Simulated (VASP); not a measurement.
Computed with PBE GGA with D4 dispersion, VASP's PBE PAW potentials (set 64) (plane waves; VASP).

VASP input:

### INCAR
```
LCHARG = .TRUE.
ALGO = Normal   # blocked Davidson
LASPH = .TRUE.
LREAL = .FALSE.   # projection in real space or not
LWAVE = .FALSE.
GGA = PE
ISIF = 2   # forces and stress, cell fixed
NEDOS = 601
ENCUT = 520
SYSTEM = ZrN
LORBIT = 11
LMAXMIX = 4
PREC = Accurate
IVDW = 13   # D4
NELM = 100   # most electronic steps
EDIFF = 1E-7
ISMEAR = -5
```

**KPOINTS**
```
Automatic mesh
0
Gamma
15 15 15
0 0 0
```

File POSCAR:
```
ZrN
1.0
  0.0000000000   2.2839555184   2.2839555184
  2.2839555184   0.0000000000   2.2839555184
  2.2839555184   2.2839555184   0.0000000000
Zr N
1 1
Cart
  0.0000000000   0.0000000000   0.0000000000
  2.2839555184   2.2839555184   2.2839555184
```

POTCAR, in this order: Zr_sv N (PBE.64 set). Program: vasp_std.

### Question
What will the output report for the number of irreducible k-points (NKPTS), largest plane-wave count, number of space-group operations, FFT grid (NGX, NGY, NGZ)?

### Answer

```yaml
number of irreducible k-points (NKPTS): 120
largest_plane_wave_count: 656
number_of_space_group_operations: 48
FFT grid (NGX, NGY, NGZ): 24 × 24 × 24
```

The compound is ZrN in the rock salt structure. It was relaxed first. The electron count is odd and the run is not spin-polarised, which forces a metal.
